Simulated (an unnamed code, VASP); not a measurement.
# W2N: VASP beside the unnamed code

Wanted: the spread between two codes on one cell, functional and k mesh. The cell is taken from a series of runs on this material, whose earlier steps may have relaxed, scaled, displaced or heated it; both programs get it as it stands.

Program: the unnamed code. Level of theory: plane waves, with VASP 6.6.1 beside it; PBE. Results are calculated unless marked as measured.

## (1) Starting point

The cell holds 3 atoms: 1 N and 2 W. Cell: a = 2.780 Å, b = 2.842 Å, c = 29.624 Å, α = 90.0°, β = 90.0°, γ = 119.3°. Vacuum lies along c.

## (2) VASP: zone-centre phonons, PBE

Second derivatives magnify differences that forces hide, and they need a tight electronic threshold.

Lines of VASP's logs that name or quote its potential files are left out.

INCAR reads:

```
SYSTEM = W2N
PREC = Accurate
ENCUT = 600
EDIFF = 1E-08
NELM = 120
ISMEAR = 1
SIGMA = 0.2
LREAL = .FALSE.
ALGO = Normal
GGA = PE
NBANDS = 14
LASPH = .TRUE.
LORBIT = 11
LWAVE = .FALSE.
LCHARG = .FALSE.
ISIF = 2
IBRION = 8
GGA_COMPAT = .FALSE.
NELMDL = -8
KPAR = 2
```

POSCAR reads:

```
W2N
1.0
    2.7796736243      0.0000000000      0.0000000000
   -1.3898368121      2.4794860120      0.0000000000
    0.0000000000      0.0000000000     29.6237063742
N W
1 2
Direct
    0.0000000000      0.0000000000      0.3375674831
    0.3286251686      0.6572503371      0.3854630546
    0.6713748314      0.3427496629      0.2896719116
```

KPOINTS reads:

```
Automatic mesh
0
Gamma
18 18 1
0 0 0
```

Potentials, in the order of the species: N and W (PBE family, release 64).

The run is started by

```console
> mpirun -np 2 vasp_std
```

Numbers of over 12 decimals in the logs are rounded to 6 here.

Output:

```text
[banner, memory and clock lines left out]
running    2 mpi-ranks, on    1 nodes
 distrk:  each k-point on    1 cores,    2 groups
 distr:  one band on    1 cores,    1 groups

 POSCAR found type information on POSCAR N W
 POSCAR found :  2 types and       3 ions
 LDA part: xc-table for (Slater+PW92), standard interpolation
 POSCAR, INCAR and KPOINTS ok, starting setup
 FFT: planning ... GRIDC
 FFT: planning ... GRID_SOFT
 FFT: planning ... GRID
 WAVECAR not read
 entering main loop
       N       E                     dE             d eps       ncg     rms          rms(c)
DAV:   1     0.126258104236E+03    0.12626E+03   -0.58734E+03  2548   0.952E+02
DAV:   2    -0.180624590318E+02   -0.14432E+03   -0.13719E+03  4594   0.195E+02
DAV:   3    -0.345727624082E+02   -0.16510E+02   -0.16102E+02  3582   0.811E+01
DAV:   4    -0.351256368456E+02   -0.55287E+00   -0.54433E+00  3684   0.172E+01
DAV:   5    -0.351409750211E+02   -0.15338E-01   -0.15314E-01  3630   0.235E+00
DAV:   6    -0.351415570065E+02   -0.58199E-03   -0.58179E-03  3972   0.374E-01
DAV:   7    -0.351415644639E+02   -0.74574E-05   -0.74573E-05  3678   0.380E-02
DAV:   8    -0.351415646511E+02   -0.18717E-06   -0.18719E-06  3880   0.475E-03    0.323E+01
DAV:   9    -0.319255751605E+02    0.32160E+01   -0.15285E+01  3738   0.280E+01    0.126E+01
DAV:  10    -0.315560963352E+02    0.36948E+00   -0.25303E+00  3440   0.128E+01    0.728E+00
DAV:  11    -0.314587357666E+02    0.97361E-01   -0.49762E-01  3580   0.576E+00    0.106E+00
DAV:  12    -0.314494209394E+02    0.93148E-02   -0.45755E-02  3208   0.162E+00    0.621E-01
DAV:  13    -0.314487347808E+02    0.68616E-03   -0.41119E-03  3520   0.466E-01    0.794E-02
DAV:  14    -0.314486227278E+02    0.11205E-03   -0.26490E-04  3348   0.136E-01    0.334E-02
[...]
DAV:  22    -0.314487070324E+02   -0.58436E-05   -0.27659E-07  2900   0.149E-03    0.242E-04
DAV:  23    -0.314487095030E+02   -0.24706E-05   -0.52196E-08  2524   0.743E-04    0.132E-04
DAV:  24    -0.314487110284E+02   -0.15253E-05   -0.43070E-08  2532   0.571E-04    0.838E-05
DAV:  25    -0.314487114358E+02   -0.40741E-06   -0.64263E-09  2268   0.267E-04    0.135E-04
DAV:  26    -0.314487116298E+02   -0.19400E-06   -0.27319E-09  2016   0.186E-04    0.853E-05
DAV:  27    -0.314487116707E+02   -0.40906E-07   -0.52222E-10  1634   0.772E-05    0.104E-05
DAV:  28    -0.314487116939E+02   -0.23257E-07   -0.25725E-10  1574   0.498E-05    0.671E-06
DAV:  29    -0.314487117002E+02   -0.62951E-08   -0.48397E-11  1430   0.281E-05
   1 F= -.31448712E+02 E0= -.31449227E+02  d E =0.154735E-02
 Linear response reoptimize wavefunctions to high precision
DAV:   1    -0.314487117023E+02   -0.20682E-08   -0.65875E-12  2000   0.175E-05
DAV:   2    -0.314487117023E+02    0.90949E-11    0.21333E-11  1436   0.650E-06
 Linear response DOF=           6
 Linear response progress:
  Degree of freedom:   1/  6
       N       E                     dE             d eps       ncg     rms          rms(c)
RMM:   1    -0.223867254293E+00   -0.22387E+00    0.20525E-01  5731   0.317E+00
RMM:   2    -0.225544485836E+00   -0.16772E-02   -0.10023E-02  4127   0.684E-01    0.253E-01
RMM:   3    -0.226725507916E+00   -0.11810E-02   -0.13446E-03  4275   0.208E-01    0.138E-01
RMM:   4    -0.228403229474E+00   -0.16777E-02   -0.55611E-04  3906   0.153E-01    0.265E-02
RMM:   5    -0.228360607088E+00    0.42622E-04   -0.38675E-05  4599   0.408E-02    0.449E-03
RMM:   6    -0.228309746365E+00    0.50861E-04   -0.27182E-06  4556   0.883E-03    0.960E-04
RMM:   7    -0.228298300374E+00    0.11446E-04   -0.19470E-07  4693   0.186E-03    0.410E-04
RMM:   8    -0.228297490011E+00    0.81036E-06   -0.87400E-08  4791   0.536E-04    0.126E-04
RMM:   9    -0.228297773718E+00   -0.28371E-06    0.74619E-08  4814   0.208E-04    0.520E-05
RMM:  10    -0.228297657773E+00    0.11594E-06    0.46153E-09  4908   0.823E-05    0.122E-05
RMM:  11    -0.228297603941E+00    0.53832E-07   -0.49096E-10  4766   0.514E-05    0.472E-06
RMM:  12    -0.228297667374E+00   -0.63433E-07   -0.99575E-09  4826   0.381E-05    0.940E-07
RMM:  13    -0.228297668855E+00   -0.14811E-08   -0.42775E-09  4712   0.309E-05    0.451E-07
 first order change of Fermi-energy   0.45055E-02
 force on displaced ion       1 direction 1 :  -3.488   0.000   0.000
 Linear response progress:
  Degree of freedom:   2/  6
       N       E                     dE             d eps       ncg     rms          rms(c)
RMM:   1    -0.224963359287E+00   -0.22496E+00    0.20836E-01  5830   0.319E+00
RMM:   2    -0.225906205109E+00   -0.94285E-03   -0.10168E-02  4121   0.703E-01    0.261E-01
RMM:   3    -0.227042171897E+00   -0.11360E-02   -0.14181E-03  4262   0.214E-01    0.143E-01
RMM:   4    -0.228683043700E+00   -0.16409E-02   -0.59906E-04  3926   0.158E-01    0.303E-02
RMM:   5    -0.228716652965E+00   -0.33609E-04   -0.91704E-05  4447   0.536E-02    0.413E-02
RMM:   6    -0.228591816881E+00    0.12484E-03   -0.29861E-05  4244   0.298E-02    0.329E-03
RMM:   7    -0.228543736045E+00    0.48081E-04   -0.32290E-06  4467   0.795E-03    0.975E-04
RMM:   8    -0.228542185442E+00    0.15506E-05   -0.10597E-07  4765   0.189E-03    0.437E-04
RMM:   9    -0.228538874243E+00    0.33112E-05    0.40447E-09  4601   0.619E-04    0.167E-04
RMM:  10    -0.228539121884E+00   -0.24764E-06   -0.74563E-08  4976   0.231E-04    0.482E-05
[...]
RMM:  14    -0.228538879150E+00    0.25243E-07   -0.15559E-08  4672   0.589E-05    0.338E-06
RMM:  15    -0.228538879447E+00   -0.29706E-09   -0.27675E-08  4443   0.539E-05    0.179E-06
 first order change of Fermi-energy  -0.33423E-02
 force on displaced ion       1 direction 2 :  -0.000  -4.877   0.031
 Linear response progress:
  Degree of freedom:   3/  6
       N       E                     dE             d eps       ncg     rms          rms(c)
RMM:   1    -0.270252255982E+00   -0.27025E+00    0.30450E-01  5619   0.337E+00
RMM:   2    -0.272250711383E+00   -0.19985E-02   -0.91002E-03  4211   0.720E-01    0.643E-01
RMM:   3    -0.273040963681E+00   -0.79025E-03   -0.17859E-03  4281   0.250E-01    0.402E-01
RMM:   4    -0.279835954138E+00   -0.67950E-02   -0.38558E-03  4907   0.271E-01    0.324E-01
RMM:   5    -0.274758842189E+00    0.50771E-02   -0.25385E-03  4735   0.226E-01    0.319E-02
RMM:   6    -0.274469727157E+00    0.28912E-03   -0.11851E-04  4174   0.600E-02    0.713E-03
RMM:   7    -0.274426947375E+00    0.42780E-04   -0.11328E-05  4745   0.140E-02    0.286E-03
RMM:   8    -0.274407593270E+00    0.19354E-04   -0.38299E-06  4649   0.306E-03    0.111E-03
RMM:   9    -0.274404793012E+00    0.28003E-05   -0.25006E-07  4853   0.986E-04    0.249E-04
RMM:  10    -0.274405505068E+00   -0.71206E-06   -0.63891E-07  4568   0.466E-04    0.130E-04
RMM:  11    -0.274405572068E+00   -0.67000E-07   -0.24832E-07  4559   0.333E-04    0.869E-05
RMM:  12    -0.274405576665E+00   -0.45974E-08   -0.47817E-07  4604   0.339E-04    0.542E-05
RMM:  13    -0.274405568917E+00    0.77474E-08   -0.86476E-08  4741   0.202E-04    0.261E-05
 first order change of Fermi-energy  -0.13094E-01
 force on displaced ion       1 direction 3 :   0.000   0.031 -18.224
 Linear response progress:
  Degree of freedom:   4/  6
       N       E                     dE             d eps       ncg     rms          rms(c)
RMM:   1    -0.110201318446E+00   -0.11020E+00   -0.99767E-02  7677   0.202E+00
RMM:   2    -0.107411886357E+00    0.27894E-02   -0.43326E-03  7058   0.427E-01    0.200E-01
RMM:   3    -0.106318591142E+00    0.10933E-02   -0.65799E-04  7505   0.136E-01    0.118E-01
RMM:   4    -0.105701839500E+00    0.61675E-03   -0.66617E-04  7433   0.155E-01    0.189E-02
RMM:   5    -0.105717372547E+00   -0.15533E-04   -0.41263E-05  8431   0.221E-02    0.455E-03
RMM:   6    -0.105718688630E+00   -0.13161E-05   -0.33038E-06  8307   0.733E-03    0.483E-03
RMM:   7    -0.105718114843E+00    0.57379E-06   -0.63416E-07  7974   0.366E-03    0.945E-04
RMM:   8    -0.105717252974E+00    0.86187E-06   -0.97629E-08  8720   0.132E-03    0.226E-04
RMM:   9    -0.105716878280E+00    0.37469E-06   -0.80363E-09  8919   0.365E-04    0.927E-05
RMM:  10    -0.105716722904E+00    0.15538E-06   -0.89160E-08  8759   0.156E-04    0.285E-05
RMM:  11    -0.105716709146E+00    0.13758E-07   -0.86645E-08  9114   0.774E-05    0.856E-06
RMM:  12    -0.105716716646E+00   -0.74996E-08   -0.11614E-08  8992   0.446E-05    0.288E-06
 first order change of Fermi-energy  -0.29365E-02
 force on displaced ion       2 direction 1 :  -3.736   0.018  -0.043
 Linear response progress:
  Degree of freedom:   5/  6
       N       E                     dE             d eps       ncg     rms          rms(c)
RMM:   1    -0.109826576449E+00   -0.10983E+00   -0.98658E-02  4326   0.201E+00
RMM:   2    -0.107128825047E+00    0.26978E-02   -0.44523E-03  3914   0.431E-01    0.199E-01
RMM:   3    -0.106132022966E+00    0.99680E-03   -0.64371E-04  4221   0.132E-01    0.118E-01
RMM:   4    -0.105552090699E+00    0.57993E-03   -0.60373E-04  4120   0.148E-01    0.190E-02
RMM:   5    -0.105593785046E+00   -0.41694E-04   -0.52061E-05  4627   0.296E-02    0.264E-02
RMM:   6    -0.105569824256E+00    0.23961E-04   -0.16389E-05  4360   0.188E-02    0.307E-03
RMM:   7    -0.105572007406E+00   -0.21832E-05   -0.13047E-06  4601   0.481E-03    0.921E-04
RMM:   8    -0.105571609591E+00    0.39782E-06   -0.11522E-07  4817   0.122E-03    0.576E-04
RMM:   9    -0.105570819954E+00    0.78964E-06   -0.20373E-08  4562   0.653E-04    0.138E-04
RMM:  10    -0.105570630422E+00    0.18953E-06   -0.42373E-08  5034   0.205E-04    0.409E-05
RMM:  11    -0.105570547864E+00    0.82558E-07    0.28736E-08  4751   0.104E-04    0.962E-06
RMM:  12    -0.105570558531E+00   -0.10667E-07    0.13499E-08  5100   0.567E-05    0.582E-06
RMM:  13    -0.105570564076E+00   -0.55452E-08   -0.17840E-09  4699   0.481E-05    0.300E-06
 first order change of Fermi-energy   0.11053E+00
 force on displaced ion       2 direction 2 :  -0.000  -3.351   0.446
 Linear response progress:
  Degree of freedom:   6/  6
       N       E                     dE             d eps       ncg     rms          rms(c)
RMM:   1    -0.160404238446E+00   -0.16040E+00   -0.94903E-02  4416   0.198E+00
RMM:   2    -0.157131742138E+00    0.32725E-02   -0.53778E-03  3941   0.486E-01    0.515E-01
RMM:   3    -0.157064254084E+00    0.67488E-04   -0.57446E-04  4502   0.127E-01    0.305E-01
RMM:   4    -0.158448360056E+00   -0.13841E-02   -0.11694E-03  4805   0.168E-01    0.177E-01
RMM:   5    -0.157162127347E+00    0.12862E-02   -0.66580E-04  4674   0.119E-01    0.313E-02
RMM:   6    -0.157152497253E+00    0.96301E-05   -0.28095E-05  4342   0.307E-02    0.810E-03
RMM:   7    -0.157127925688E+00    0.24572E-04   -0.41150E-06  4583   0.123E-02    0.197E-03
RMM:   8    -0.157125221679E+00    0.27040E-05   -0.35135E-07  4688   0.310E-03    0.701E-04
RMM:   9    -0.157123864958E+00    0.13567E-05    0.16348E-07  4663   0.947E-04    0.241E-04
RMM:  10    -0.157122815852E+00    0.10491E-05   -0.25758E-07  4682   0.386E-04    0.690E-05
RMM:  11    -0.157122745049E+00    0.70803E-07    0.74921E-09  4674   0.223E-04    0.387E-05
RMM:  12    -0.157122917228E+00   -0.17218E-06    0.57997E-08  4772   0.114E-04    0.200E-05
RMM:  13    -0.157123208531E+00   -0.29130E-06   -0.11901E-08  4599   0.137E-04    0.222E-05
RMM:  14    -0.157123294732E+00   -0.86201E-07    0.24422E-08  4751   0.801E-05    0.545E-06
RMM:  15    -0.157123319999E+00   -0.25267E-07   -0.44394E-08  4709   0.544E-05    0.522E-06
RMM:  16    -0.157123359229E+00   -0.39230E-07   -0.20210E-08  4669   0.533E-05    0.200E-06
RMM:  17    -0.157123373064E+00   -0.13835E-07   -0.23323E-08  4330   0.404E-05    0.997E-07
RMM:  18    -0.157123376088E+00   -0.30239E-08   -0.20252E-09  4237   0.332E-05    0.447E-07
 first order change of Fermi-energy  -0.60304E+00
 force on displaced ion       2 direction 3 :   0.000   0.426 -11.052
 Linear response finished
```

OUTCAR, selected parts (step 2):

```text
ion  position               nearest neighbor table
   1  0.000  0.000  0.338-   3 2.16   2 2.16   3 2.16   2 2.16   3 2.16   2 2.16
   2  0.329  0.657  0.385-   1 2.16   1 2.16   1 2.16   3 3.25   3 3.25   3 3.31
   3  0.671  0.343  0.290-   1 2.16   1 2.16   1 2.16   2 3.25   2 3.25   2 3.31

  LATTYP: Found a base centered orthorhombic cell.
 ALAT       =     2.7796736243
 B/A-ratio  =     1.7840123318
 C/A-ratio  =    10.6572606637

 Subroutine GETGRP returns: Found  4 space group operations
 (whereof  2 operations were pure point group operations)

The static configuration has the point symmetry C_1h.
 The point group associated with its full space group is C_2h.

 Found     91 irreducible k-points:

   k-points           NKPTS =     91   k-points in BZ     NKDIM =     91   number of bands    NBANDS=     14

   dimension x,y,z NGX =    24 NGY =   24 NGZ =  240
   dimension x,y,z NGXF=    48 NGYF=   48 NGZF=  480

   ENCUT  =  600.0 eV  44.10 Ry    6.64 a.u.   5.55  5.68 59.17*2*pi/ulx,y,z

   NELECT =      17.0000    total number of electrons

 k-points in reciprocal lattice and weights: Automatic mesh
   0.00000000  0.00000000  0.00000000       0.003
   0.05555556  0.00000000  0.00000000       0.012
   0.11111111  0.00000000  0.00000000       0.012
   0.16666667  0.00000000  0.00000000       0.012
   0.22222222 -0.00000000  0.00000000       0.012
   0.27777778 -0.00000000  0.00000000       0.012
   0.33333333  0.00000000  0.00000000       0.012
   0.38888889 -0.00000000  0.00000000       0.012
   0.44444444 -0.00000000  0.00000000       0.012
[...]
0.11111111  0.44444444  0.00000000       0.006
   0.00000000  0.50000000  0.00000000       0.003

 average (electrostatic) potential at core
       1 -73.4990       2 -49.1184       3 -49.1184

  Total       -1.6390890     -2.8374036     -0.1062281     -0.0000000      0.0041708      0.0000000
  in kB      -12.8622887    -22.2657250     -0.8335948     -0.0000000      0.0327288      0.0000000
  external PRESSURE =     -11.9872028 kB  Pullay stress =       0.0000000 kB

  energy-cutoff  :      600.00
  volume of cell :      204.17
      direct lattice vectors                 reciprocal lattice vectors
     2.779673624  0.000000000  0.000000000     0.359754466  0.201654697  0.000000000
    -1.389836812  2.479486012  0.000000000     0.000000000  0.403309394  0.000000000
     0.000000000  0.000000000 29.623706374     0.000000000  0.000000000  0.033756748

 POSITION                                       TOTAL-FORCE (eV/Angst)
 -----------------------------------------------------------------------------------
      0.00000      0.00000     10.00000         0.000000      0.000000      0.000000
      0.00000      1.62964     11.41884         0.000000      0.001416     -0.025014
      1.38984      0.84984      8.58116        -0.000000     -0.001416      0.025014
 -----------------------------------------------------------------------------------
    total drift:                                0.000000     -0.000000     -0.000000

 Eigenvectors and eigenvalues of the dynamical matrix
 ----------------------------------------------------

   1 f  =   18.174931 THz   114.196456 2PiTHz  606.250426 cm-1    75.165439 meV
             X         Y         Z           dx          dy          dz
      0.000000  0.000000 10.000000    -0.000000   -0.002167    0.981334
      0.000000  1.629643 11.418844     0.000000    0.000251   -0.135974
      1.389837  0.849843  8.581156     0.000000    0.000251   -0.135974

   2 f  =    9.401684 THz    59.072524 2PiTHz  313.606426 cm-1    38.882224 meV
             X         Y         Z           dx          dy          dz
      0.000000  0.000000 10.000000    -0.000000   -0.981415   -0.001956
      0.000000  1.629643 11.418844     0.000000    0.135680    0.001010
      1.389837  0.849843  8.581156     0.000000    0.135680    0.001010

   3 f  =    7.949500 THz    49.948184 2PiTHz  265.166790 cm-1    32.876477 meV
             X         Y         Z           dx          dy          dz
      0.000000  0.000000 10.000000     0.981523   -0.000000   -0.000000
      0.000000  1.629643 11.418844    -0.135300    0.000000    0.000000
      1.389837  0.849843  8.581156    -0.135300    0.000000    0.000000

   4 f  =    4.157652 THz    26.123299 2PiTHz  138.684347 cm-1    17.194660 meV
             X         Y         Z           dx          dy          dz
      0.000000  0.000000 10.000000     0.000000    0.000000    0.000000
      0.000000  1.629643 11.418844    -0.000000   -0.070217    0.703612
      1.389837  0.849843  8.581156     0.000000    0.070217   -0.703612

   5 f  =    2.760244 THz    17.343127 2PiTHz   92.071843 cm-1    11.415448 meV
             X         Y         Z           dx          dy          dz
      0.000000  0.000000 10.000000     0.000000   -0.000000    0.000000
      0.000000  1.629643 11.418844    -0.707107   -0.000000   -0.000000
      1.389837  0.849843  8.581156     0.707107    0.000000    0.000000

   6 f  =    2.353292 THz    14.786168 2PiTHz   78.497362 cm-1     9.732428 meV
             X         Y         Z           dx          dy          dz
      0.000000  0.000000 10.000000    -0.000000   -0.000000    0.000000
      0.000000  1.629643 11.418844    -0.000000    0.703612    0.070217
      1.389837  0.849843  8.581156     0.000000   -0.703612   -0.070217

   7 f/i=    0.001440 THz     0.009051 2PiTHz    0.048049 cm-1     0.005957 meV
             X         Y         Z           dx          dy          dz
      0.000000  0.000000 10.000000     0.191344   -0.000000    0.000000
      0.000000  1.629643 11.418844     0.694042   -0.000000    0.000000
      1.389837  0.849843  8.581156     0.694042   -0.000000    0.000000

   8 f/i=    0.002144 THz     0.013468 2PiTHz    0.071502 cm-1     0.008865 meV
             X         Y         Z           dx          dy          dz
      0.000000  0.000000 10.000000     0.000000    0.188938   -0.032506
      0.000000  1.629643 11.418844     0.000000    0.683964   -0.117543
      1.389837  0.849843  8.581156     0.000000    0.683964   -0.117543

   9 f/i=    0.017553 THz     0.110286 2PiTHz    0.585489 cm-1     0.072591 meV
             X         Y         Z           dx          dy          dz
      0.000000  0.000000 10.000000     0.000000   -0.033492   -0.189532
      0.000000  1.629643 11.418844     0.000000   -0.117406   -0.683881
      1.389837  0.849843  8.581156     0.000000   -0.117406   -0.683881

 ELASTIC MODULI CONTR FROM IONIC RELAXATION (kBar)
 Direction    XX          YY          ZZ          XY          YZ          ZX
 --------------------------------------------------------------------------------
 XX        -310.6391   -297.4009   -341.9811     -0.0000     46.0724      0.0000
 YY        -297.4009   -534.5201   -417.8338     -0.0000    -19.8652     -0.0000
 ZZ        -341.9811   -417.8338   -409.2203     -0.0000     27.5618      0.0000
 XY          -0.0000     -0.0000     -0.0000     -1.6075     -0.0000     13.7811
 YZ          46.0724    -19.8652     27.5618     -0.0000    -23.2175     -0.0000
 ZX           0.0000     -0.0000      0.0000     13.7811     -0.0000   -118.1448
 --------------------------------------------------------------------------------
```

This run has no spin polarisation, so a moment on W, if there is one, isn't seen. Its electron count is odd, so without a moment it is a metal by construction.

(Part 1 of 2 ends here.)

[Lines on the potential files, build, host, timing and source positions are cut from VASP's logs without a mark.]

[Logs are printed without paths, hosts, clocks, repeated set-up lines and the standing remarks that a program may print on its own settings, such as how far it seeks lower states.]

[Hosts, paths, dates, database ids (printed as entryN), source tags and the programs' standing remarks are cut or masked in the printed files.]

[VASP runs that did not converge can be left out without a line of their own.]
